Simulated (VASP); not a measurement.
Here is the system:

```xyz
2
Lattice="0.0000 2.2339 2.2339 2.2339 0.0000 2.2339 2.2339 2.2339 0.0000" Properties=species:S:1:pos:R:3 pbc="T T T"
Ta    -0.0006    -0.0153    -0.0183
C      2.2345     2.2492     2.2522
```

Calculation: PBE GGA, VASP's PBE PAW potentials (set 64) (plane waves; VASP). Run with 400 eV cut-off, 9×9×9 Γ-centred mesh, first-order Methfessel-Paxton smearing of 0.10 eV, potentials Ta_pv C.

At this cut-off the stress carries a Pulay error, which pulls relaxed volumes low. Unless said otherwise, spin-orbit coupling is left out, though it shifts the bands of the heavy elements here.

Question: Predict the energy per atom (σ→0), pressure, band gap (on the k-mesh) with the smallest direct gap where there is one.

Answer: 
| Quantity | Value |
|---|---|
| band gap (on the k-mesh) | none (metal, semimetal or under 0.01 eV) |
| energy per atom (σ→0) | -11.090 eV/atom |
| pressure | 1.92 GPa |

Only differences to runs with the same potentials and settings are physical.

The structure comes from a computed database's TaC entry; how it stands against other phases isn't given here. The cell was not relaxed at this level, atoms are displaced from their ideal sites. The electron count is odd and the run is not spin-polarised, which forces a metal.
